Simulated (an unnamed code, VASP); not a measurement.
# WSeS in VASP and in the unnamed code

```
W S Se
1.0
     3.22151    0.00000    0.00000
    -1.61076    2.78991    0.00000
     0.00000    0.00000   24.02202
W S Se
1 1 1
Cartesian
  0.0000 0.0000 6.2185
  0.0000 1.8599 7.7610
  0.0000 1.8599 4.5000
```

Alike in both runs: task single point; functional PBE; dispersion D3(BJ); k mesh 9 × 9 × 1; occupations gaussian, width 0.05 eV; no spin polarisation.

|  | VASP | unnamed code |
| --- | --- | --- |
| version | VASP 6.6.1 | unnamed code |
| potentials or method | VASP PAW PBE potentials, release 64 (W_sv, S, Se) | scalar-relativistic, plane waves, PAW |
| plane-wave cutoff (eV) | 520 | 420 |
| valence electrons in the cell | 26 | 36 |

|  | VASP | unnamed code | unnamed code less VASP |
| --- | --- | --- | --- |
| gap on the k mesh at the Fermi level (eV) | 1.81 | 1.81 | 0.000 |
| least direct gap on the mesh (eV) | 1.81 | 1.81 | 0.000 |
| rms of the force components (eV/Å) | 0.019 | 0.002 | -0.0173 |

Atom by atom the forces differ by 0.021 eV/Å (rms over components). With one functional, cell and mesh, what is left measures potentials, basis and numerics. The two sets of potentials don't hold the same shells in valence.

Caveats: spin-orbit coupling is left out, which moves the levels of the heavy elements.
